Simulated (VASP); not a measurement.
Calculation: PBEsol GGA, VASP's PBE PAW potentials (set 64) (plane waves; VASP). For the alloy's cell: Settings: 400 eV cut-off, 10×10×3 Γ-centred mesh, tetrahedra with Blöchl corrections, potentials Cd Te S.

```csv
end member,E (eV/atom),V (Å³/atom),gap (eV)
CdS (zinc blende),-3.4060,24.72,1.01
CdTe (zinc blende),-2.7442,34.08,0.66
```

An ordered cell with a fraction 0.50 of the second end member relaxes to

```
CELL_PARAMETERS angstrom
      0.00000     3.07151     3.07151
      3.07151     0.00000     3.07151
     12.32093    12.32093    -0.03489
ATOMIC_POSITIONS crystal
  Cd 0.03429 0.03429 0.97429
  Cd 0.00173 0.00173 0.24870
  Cd 0.96697 0.96697 0.52477
  Cd 0.99958 0.99958 0.75031
  Te 0.26166 0.26166 0.05375
  Te 0.22967 0.22967 0.32775
  S  0.23669 0.23669 0.57248
  S  0.26940 0.26940 0.79795
```

Unless said otherwise, spin-orbit coupling is left out, though it shifts the bands of the heavy elements here.

### Question
Estimate the mixing energy, the deviation from a linear volume and the gap.

### Answer
Its energy is -3.0286 eV/atom, so the mixing energy is 46 meV/atom. The volume of 29.10 Å³/atom lies -1.0 % from the linear mean. The cell is without a gap at this level.
